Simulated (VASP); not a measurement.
These are LDA (Ceperley-Alder, Perdew-Zunger), VASP's LDA PAW potentials (set 64) (plane waves; VASP 6.6.1) values and carry that method's errors.

The input files of a VASP run:

**POSCAR**
```
Si
1.0
  5.3230123464   0.0000000000   0.0000000000
  0.0000000000   3.7902248308   0.0000000000
  0.0000000000   0.0000000000   3.8484685893
Si
4
Cart
  0.0057743596   0.0000000000   3.8484685893
  1.3249787270   0.0000000000   1.9242342946
  2.6672805328   1.8951124154   1.9242342946
  3.9864849002   1.8951124154   3.8484685893
```

### KPOINTS
```
Regular mesh
0
gamma
4 6 6
0 0 0
```

### INCAR
```
! general
SYSTEM              = Si
PREC                = Accurate
ENCUT               = 500
LREAL               = .FALSE.
LASPH               = .TRUE.

! electronic loop
EDIFF               = 1E-6
NELM                = 100
ALGO                = Normal   ! blocked Davidson

! smearing
ISMEAR              = 0
SIGMA               = 0.05   ! width (eV)

! ions
IBRION              = 2
NSW                 = 30   ! most ionic steps
ISIF                = 3   ! ions, shape and volume
EDIFFG              = -0.01

! output
LWAVE               = .FALSE.
LCHARG              = .FALSE.

! other
LATTICE_CONSTRAINTS = .FALSE. .FALSE. .TRUE.
```

POTCAR, in this order: Si (LDA.64 set). Program: vasp_std.

What VASP printed:

### OUTCAR
```
 ion  position               nearest neighbor table
   1  0.001  0.000  0.000-   4 2.32   4 2.32   2 2.33   2 2.33
   2  0.249  0.000  0.500-   3 2.32   3 2.32   1 2.33   1 2.33
   3  0.501  0.500  0.500-   2 2.32   2 2.32   4 2.33   4 2.33
   4  0.749  0.500  0.000-   1 2.32   1 2.32   3 2.33   3 2.33
  LATTYP: Found a simple orthorhombic cell.
 ALAT       =     3.7902248308
 B/A-ratio  =     1.0153668347
 C/A-ratio  =     1.4044054335
 Subroutine PRICEL returns following result:
  LATTYP: Found a body centered orthorhombic cell.
 ALAT       =     3.7902248308
 B/A-ratio  =     1.0153668347
 C/A-ratio  =     1.4044054335
 Subroutine GETGRP returns: Found  8 space group operations
The static configuration has the point symmetry C_2v.
 The point group associated with its full space group is D_2h.
The dynamic configuration has the point symmetry C_2v.
 Subroutine INISYM returns: Found  8 space group operations
 Subroutine IBZKPT returns following result:
 Found     48 irreducible k-points:

 Following reciprocal coordinates:
            Coordinates               Weight
  0.000000  0.000000  0.000000      1.000000
  0.250000  0.000000  0.000000      2.000000
  0.500000  0.000000  0.000000      1.000000
  0.000000  0.166667  0.000000      2.000000
  0.250000  0.166667  0.000000      4.000000
  0.500000  0.166667  0.000000      2.000000
  0.000000  0.333333  0.000000      2.000000
  0.250000  0.333333  0.000000      4.000000
  0.500000  0.333333  0.000000      2.000000
  0.000000  0.500000  0.000000      1.000000
  0.250000  0.500000  0.000000      2.000000
  0.500000  0.500000  0.000000      1.000000
  0.000000  0.000000  0.166667      2.000000
  0.250000  0.000000  0.166667      4.000000
  0.500000  0.000000  0.166667      2.000000
  0.000000  0.166667  0.166667      4.000000
  0.250000  0.166667  0.166667      8.000000
  0.500000  0.166667  0.166667      4.000000
  0.000000  0.333333  0.166667      4.000000
  0.250000  0.333333  0.166667      8.000000
  0.500000  0.333333  0.166667      4.000000
  0.000000  0.500000  0.166667      2.000000
  0.250000  0.500000  0.166667      4.000000
  0.500000  0.500000  0.166667      2.000000
  0.000000  0.000000  0.333333      2.000000
  0.250000  0.000000  0.333333      4.000000
  0.500000  0.000000  0.333333      2.000000
  0.000000  0.166667  0.333333      4.000000
  0.250000  0.166667  0.333333      8.000000
  0.500000  0.166667  0.333333      4.000000
  0.000000  0.333333  0.333333      4.000000
  0.250000  0.333333  0.333333      8.000000
  0.500000  0.333333  0.333333      4.000000
  0.000000  0.500000  0.333333      2.000000
  0.250000  0.500000  0.333333      4.000000
  0.500000  0.500000  0.333333      2.000000
  0.000000  0.000000  0.500000      1.000000
  0.250000  0.000000  0.500000      2.000000
  0.500000  0.000000  0.500000      1.000000
  0.000000  0.166667  0.500000      2.000000
   k-points           NKPTS =     48   k-points in BZ     NKDIM =     48   number of bands    NBANDS=     12
   number of dos      NEDOS =    301   number of ions     NIONS =      4
   total plane-waves  NPLWV =  31360
   dimension x,y,z NGX =    40 NGY =   28 NGZ =   28
   dimension x,y,z NGXF=    80 NGYF=   56 NGZF=   56
   ions per type =               4
   PREC   = accura    normal or accurate (medium, high low for compatibility)
   ISTART =      0    job   : 0-new  1-cont  2-samecut
   ICHARG =      2    charge: 1-file 2-atom 10-const
   ISPIN  =      1    spin polarized calculation?
   LNONCOLLINEAR =      F non collinear calculations
...
```

### OSZICAR
```
       N       E                     dE             d eps       ncg     rms          rms(c)
DAV:   1     0.280914724656E+02    0.28091E+02   -0.58578E+03  1152   0.103E+03
DAV:   2    -0.219668305217E+02   -0.50058E+02   -0.46043E+02  1620   0.143E+02
DAV:   3    -0.243378179968E+02   -0.23710E+01   -0.23345E+01  1504   0.293E+01
DAV:   4    -0.243772852491E+02   -0.39467E-01   -0.39405E-01  1448   0.466E+00
DAV:   5    -0.243781496249E+02   -0.86438E-03   -0.86413E-03  1448   0.630E-01    0.738E+00
DAV:   6    -0.239842317587E+02    0.39392E+00   -0.20403E-01  1324   0.249E+00    0.446E+00
DAV:   7    -0.238089644929E+02    0.17527E+00   -0.38724E-01  1300   0.344E+00    0.346E-01
DAV:   8    -0.238090828325E+02   -0.11834E-03   -0.24619E-02  1356   0.107E+00    0.934E-02
DAV:   9    -0.238089883838E+02    0.94449E-04   -0.86302E-04  1404   0.191E-01    0.802E-02
DAV:  10    -0.238090134471E+02   -0.25063E-04   -0.58452E-05  1388   0.547E-02    0.378E-02
DAV:  11    -0.238090123424E+02    0.11048E-05   -0.28861E-06  1240   0.125E-02    0.445E-03
DAV:  12    -0.238090123860E+02   -0.43586E-07   -0.18061E-07   828   0.322E-03
   1 F= -.23809012E+02 E0= -.23809012E+02  d E =-.238090E+02
```

**OUTCAR**
```
------------------------ aborting loop because EDIFF is reached ----------------------------------------
  FORCE on cell =-STRESS in cart. coord.  units (eV):
  Direction    XX          YY          ZZ          XY          YZ          ZX
  --------------------------------------------------------------------------------------
  Total        1.1035135      1.1595501      0.0142615      0.0000000      0.0000000      0.0000000
  in kB       22.7707761     23.9270799      0.2942823      0.0000000      0.0000000      0.0000000
  external PRESSURE =      15.6640461 kB  Pullay stress =       0.0000000 kB
  volume of cell :       77.64
      direct lattice vectors                 reciprocal lattice vectors
     5.323012346  0.000000000  0.000000000     0.187863551  0.000000000  0.000000000
     0.000000000  3.790224831  0.000000000     0.000000000  0.263836591  0.000000000
     0.000000000  0.000000000  3.848468589     0.000000000  0.000000000  0.259843617
 POSITION                                       TOTAL-FORCE (eV/Angst)
 -----------------------------------------------------------------------------------
      0.00577      0.00000      0.00000         0.002717     -0.000000     -0.000000
      1.32498      0.00000      1.92423        -0.002717     -0.000000      0.000000
      2.66728      1.89511      1.92423         0.002717      0.000000     -0.000000
      3.98648      1.89511      0.00000        -0.002717      0.000000      0.000000
 -----------------------------------------------------------------------------------
    total drift:                                0.000000     -0.000000     -0.000000
  FREE ENERGIE OF THE ION-ELECTRON SYSTEM (eV)
  ---------------------------------------------------
  free  energy   TOTEN  =       -23.8090123860 eV

  energy  without entropy=      -23.8090122362  energy(sigma->0) =      -23.80901231

 reached required accuracy - stopping structural energy minimisation
```
(Selected blocks of OUTCAR.)

File OUTCAR:
```
 val. band max:        6.1583225002   @ k =   0.0000   0.0000   0.0000

 cond. band min:       6.4416692212   @ k =   0.0000   0.0000   0.0000


 Fermi energy:         6.2991164219

 k-point     1 :       0.0000    0.0000    0.0000
  band No.  band energies     occupation
      1      -6.0789      2.00000
      2      -1.7904      2.00000
      3      -1.7337      2.00000
      4       2.9824      2.00000
      5       3.1861      2.00000
      6       5.9882      2.00000
      7       6.1335      2.00000
      8       6.1583      1.99993
      9       6.4417      0.00006
     10       6.6731      0.00000
     11       8.5620      0.00000
     12       8.5724      0.00000

 k-point     2 :       0.2500    0.0000    0.0000
  band No.  band energies     occupation
      1      -5.7938      2.00000
      2      -3.5806      2.00000
      3       0.3737      2.00000
      4       3.2394      2.00000
      5       3.4404      2.00000
      6       4.8315      2.00000
      7       5.1287      2.00000
      8       5.3005      2.00000
      9       6.4571      0.00001
     10       7.4444      0.00000
     11       7.9824      0.00000
     12       9.7597      0.00000

 k-point     3 :       0.5000    0.0000    0.0000
  band No.  band energies     occupation
      1      -4.9491      2.00000
      2      -4.9491      2.00000
      3       2.6395      2.00000
      4       2.6395      2.00000
      5       3.9900      2.00000
      6       3.9900      2.00000
      7       4.1816      2.00000
      8       4.1816      2.00000
      9       7.0252      0.00000
     10       7.0252      0.00000
     11       9.1418      0.00000
     12       9.1418      0.00000

 k-point     4 :       0.0000    0.1667    0.0000
  band No.  band energies     occupation
      1      -5.8281      2.00000
      2      -1.8730      2.00000
      3      -1.5223      2.00000
      4       2.1206      2.00000
      5       3.1841      2.00000
      6       4.5444      2.00000
...
```

The compound is Si in the diamond structure. This is a bulk cell without vacuum that stands for a (110) film: x and y are held at a strain of -1 % each, and z is free to relax. The ratio of the x to the y edge is 1.404, not √2, so the unstrained cell from which these strains are counted wasn't exactly cubic, and the strains against cubic silicon differ from -1 %.

Both band edges are printed at Γ only because the four-atom cell folds the X point of the primitive diamond cell onto Γ. This doesn't make silicon a direct-gap material, and the true conduction band minimum, between Γ and X, can lie off this mesh.
